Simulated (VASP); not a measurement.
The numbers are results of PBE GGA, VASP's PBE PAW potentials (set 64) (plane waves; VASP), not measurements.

VASP ran on this input.

KPOINTS:
```
Automatic mesh
0
Gamma
7 7 4
0 0 0
```

File POSCAR:
```
Mg3Sb2
1
    2.3016433268    -3.9865633463     0.0000000000
    2.3016433268     3.9865633463     0.0000000000
    0.0000000000    -0.0000000000     7.2540575995
Mg Sb
3 2
Direct
  0.0000000000   0.0000000000   0.0000000000
  0.3333330000   0.6666670000   0.6334616594
  0.6666670000   0.3333330000   0.3665383406
  0.3333330000   0.6666670000   0.2259273801
  0.6666670000   0.3333330000   0.7740726199
```

**INCAR**
```
ALGO = Normal
EDIFF = 1E-6
EDIFFG = -0.02
ENCUT = 400
GGA = PE
IBRION = 2
ISIF = 3
ISMEAR = 1
LASPH = .True.
LCHARG = .False.
LMAXMIX = 4
LREAL = .False.
LWAVE = .False.
NELM = 100
NSW = 60
PREC = Accurate
SIGMA = 0.1
SYSTEM = Mg3Sb2
```

POTCAR, in this order: Mg Sb (PBE.64 set). Program: vasp_std.

The resulting files:

**OSZICAR**
```
       N       E                     dE             d eps       ncg     rms          rms(c)
DAV:   1     0.421559198428E+02    0.42156E+02   -0.45056E+03   672   0.814E+02
DAV:   2    -0.118534740484E+02   -0.54009E+02   -0.49640E+02   864   0.128E+02
DAV:   3    -0.151851641348E+02   -0.33317E+01   -0.32842E+01   852   0.336E+01
DAV:   4    -0.152370805311E+02   -0.51916E-01   -0.51813E-01   796   0.487E+00
DAV:   5    -0.152379516680E+02   -0.87114E-03   -0.87108E-03   828   0.749E-01    0.437E+00
DAV:   6    -0.147448386453E+02    0.49311E+00   -0.69590E-01   756   0.383E+00    0.268E+00
DAV:   7    -0.146433065421E+02    0.10153E+00   -0.46638E-01   780   0.326E+00    0.103E+00
DAV:   8    -0.146424375866E+02    0.86896E-03   -0.22124E-02   768   0.929E-01    0.481E-02
DAV:   9    -0.146424360133E+02    0.15734E-05   -0.57602E-04   820   0.180E-01    0.283E-02
DAV:  10    -0.146424952400E+02   -0.59227E-04   -0.10256E-04   744   0.651E-02    0.809E-03
DAV:  11    -0.146425048813E+02   -0.96413E-05   -0.18658E-05   772   0.271E-02    0.744E-03
DAV:  12    -0.146425055321E+02   -0.65083E-06   -0.36432E-06   788   0.111E-02
   1 F= -.14642506E+02 E0= -.14642572E+02  d E =-.146425E+02
       N       E                     dE             d eps       ncg     rms          rms(c)
DAV:   1    -0.146427162440E+02   -0.21136E-03   -0.17021E-03   772   0.257E-01    0.196E-02
DAV:   2    -0.146426970265E+02    0.19218E-04   -0.92585E-05   812   0.598E-02    0.115E-02
DAV:   3    -0.146426863529E+02    0.10674E-04   -0.23825E-05   812   0.264E-02    0.261E-03
DAV:   4    -0.146426860134E+02    0.33945E-06   -0.27643E-06   664   0.101E-02
   2 F= -.14642686E+02 E0= -.14642759E+02  d E =-.180481E-03
       N       E                     dE             d eps       ncg     rms          rms(c)
DAV:   1    -0.146430116249E+02   -0.32527E-03   -0.91329E-03   780   0.594E-01    0.457E-02
DAV:   2    -0.146429077601E+02    0.10386E-03   -0.49728E-04   812   0.139E-01    0.267E-02
DAV:   3    -0.146428507111E+02    0.57049E-04   -0.12911E-04   804   0.615E-02    0.610E-03
DAV:   4    -0.146428490710E+02    0.16401E-05   -0.15193E-05   744   0.234E-02    0.230E-03
DAV:   5    -0.146428490552E+02    0.15763E-07   -0.95438E-07   436   0.657E-03
   3 F= -.14642849E+02 E0= -.14642933E+02  d E =-.343523E-03
       N       E                     dE             d eps       ncg     rms          rms(c)
DAV:   1    -0.146429649677E+02   -0.11590E-03   -0.97013E-04   688   0.209E-01    0.118E-02
DAV:   2    -0.146429592092E+02    0.57586E-05   -0.25634E-05   780   0.358E-02    0.728E-03
DAV:   3    -0.146429577258E+02    0.14834E-05   -0.72683E-06   728   0.133E-02    0.181E-03
DAV:   4    -0.146429579109E+02   -0.18516E-06   -0.20345E-07   372   0.347E-03
   4 F= -.14642958E+02 E0= -.14643043E+02  d E =-.108856E-03
```

**OUTCAR**
```
------------------------ aborting loop because EDIFF is reached ----------------------------------------
  FORCE on cell =-STRESS in cart. coord.  units (eV):
  Direction    XX          YY          ZZ          XY          YZ          ZX
  --------------------------------------------------------------------------------------
  Total        0.0181787      0.0181787     -0.0303726      0.0000000     -0.0000000      0.0000000
  in kB        0.2188744      0.2188745     -0.3656919      0.0000000     -0.0000000      0.0000000
  external PRESSURE =       0.0240190 kB  Pullay stress =       0.0000000 kB
  volume of cell :      133.07
      direct lattice vectors                 reciprocal lattice vectors
     2.298391803 -3.980931541  0.000000000     0.217543414 -0.125598744  0.000000000
     2.298391803  3.980931541 -0.000000000     0.217543414  0.125598744 -0.000000000
    -0.000000000  0.000000000  7.271747560     0.000000000  0.000000000  0.137518525
 POSITION                                       TOTAL-FORCE (eV/Angst)
 -----------------------------------------------------------------------------------
      2.29839     -3.98093      7.27175        -0.000000      0.000000      0.000000
      2.29839      1.32698      4.59952         0.000000     -0.000000     -0.013875
      2.29839     -1.32698      2.67223        -0.000000      0.000000      0.013875
      2.29839      1.32698      1.63887        -0.000000     -0.000000      0.002582
      2.29839     -1.32698      5.63287         0.000000      0.000000     -0.002582
 -----------------------------------------------------------------------------------
    total drift:                                0.000000     -0.000000     -0.000000
  FREE ENERGIE OF THE ION-ELECTRON SYSTEM (eV)
  ---------------------------------------------------
  free  energy   TOTEN  =       -14.6429579109 eV

  energy  without entropy=      -14.6432146376  energy(sigma->0) =      -14.64304349

 reached required accuracy - stopping structural energy minimisation
```
(Selected blocks of OUTCAR.)

### CONTCAR
```
Mg3Sb2
   1.00000000000000
     2.2983918029246717   -3.9809315410533896    0.0000000000000000
     2.2983918029246717    3.9809315410533896   -0.0000000000000000
    -0.0000000000000000    0.0000000000000000    7.2717475602989499
  Mg              Sb
     3     2
Direct
     1.0000000000000000    0.0000000000000000    1.0000000000000000
     0.3333330000000032    0.6666669999999968    0.6325190223199737
     0.6666669999999968    0.3333330000000032    0.3674809776800262
     0.3333330000000032    0.6666669999999968    0.2253756093562631
     0.6666669999999968    0.3333330000000032    0.7746243906437369
```

**OUTCAR**
```
 val. band max:        4.3562269615   @ k =   0.0000   0.0000   0.0000

 cond. band min:       4.5422852723   @ k =   0.0000   0.4286   0.2500


 Fermi energy:         4.4561300598

 k-point     1 :       0.0000    0.0000    0.0000
  band No.  band energies     occupation
      1      -5.8841      2.00000
      2      -4.6646      2.00000
      3      -0.5139      2.00000
      4       3.2664      2.00000
      5       3.2664      2.00000
      6       3.9581      2.00000
      7       3.9581      2.00000
      8       4.3562      2.05005
      9       5.3586     -0.00000
     10       5.5259     -0.00000
     11       7.3757      0.00000
     12       7.3758      0.00000

 k-point     2 :       0.1429   -0.0000    0.0000
  band No.  band energies     occupation
      1      -5.7472      2.00000
      2      -4.5865      2.00000
      3      -0.3403      2.00000
      4       2.1465      2.00000
      5       2.8963      2.00000
      6       2.9140      2.00000
      7       3.9379      2.00000
      8       4.1597      2.00023
      9       6.0814     -0.00000
     10       6.3334     -0.00000
     11       7.0806      0.00000
     12       7.6451      0.00000

 k-point     3 :       0.2857   -0.0000    0.0000
  band No.  band energies     occupation
      1      -5.3719      2.00000
      2      -4.4219      2.00000
      3       0.1484      2.00000
      4       0.7212      2.00000
      5       1.5958      2.00000
      6       2.4107      2.00000
      7       3.4503      2.00000
      8       3.7048      2.00000
      9       5.2434     -0.00000
     10       6.5280      0.00000
     11       6.9575      0.00000
     12       7.4593      0.00000

 k-point     4 :       0.4286    0.0000    0.0000
  band No.  band energies     occupation
      1      -4.9159      2.00000
      2      -4.3743      2.00000
      3      -0.1675      2.00000
      4       0.7462      2.00000
      5       0.9297      2.00000
      6       2.1165      2.00000
...
```

Unless said otherwise, spin-orbit coupling is left out, though it shifts the bands of the heavy elements here.

The compound is Mg3Sb2 in the a-la2o3 structure. This run relaxes it. Symmetry was kept, so distortions that lower it aren't found. The start is the result of an earlier pass.
